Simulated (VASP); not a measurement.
All values below come from PBEsol GGA, VASP's PBE PAW potentials (set 64) (plane waves; VASP).

A VASP calculation is set up with these files.

### INCAR
```
SYSTEM = IrO2
PREC = Accurate
ENCUT = 400
EDIFF = 1E-6
NELM = 100
ALGO = Normal
LREAL = .FALSE.
LASPH = .TRUE.
ISMEAR = -1
SIGMA = 0.05
GGA = PS
LMAXMIX = 6
LWAVE = .FALSE.
LCHARG = .FALSE.
ISIF = 2
```

POSCAR:
```
IrO2
1
    4.5000000000     0.0000000000     0.0000000000
    0.0000000000     4.5000000000     0.0000000000
    0.0000000000     0.0000000000     3.1500000000
Ir O
2 4
Direct
  0.0000000000   0.0000000000   0.0000000000
  0.5000000000   0.5000000000   0.5000000000
  0.3080000000   0.3080000000   0.0000000000
  0.8080000000   0.1920000000   0.5000000000
  0.1920000000   0.8080000000   0.5000000000
  0.6920000000   0.6920000000   0.0000000000
```

**KPOINTS**
```
Automatic
0
G
 5 5 8
```

POTCAR, in this order: Ir O (PBE.64 set). Program: vasp_std.

Problem. What will the output report for the number of irreducible k-points (NKPTS), largest plane-wave count, number of space-group operations, FFT grid (NGX, NGY, NGZ)?

Solution. 
```yaml
number of irreducible k-points (NKPTS): 30
largest_plane_wave_count: 1178
number_of_space_group_operations: 16
FFT grid (NGX, NGY, NGZ): 30 × 30 × 24
```

The structure is a typed IrO2 crystal (P4_2/mnm). The cell was not relaxed at this level.
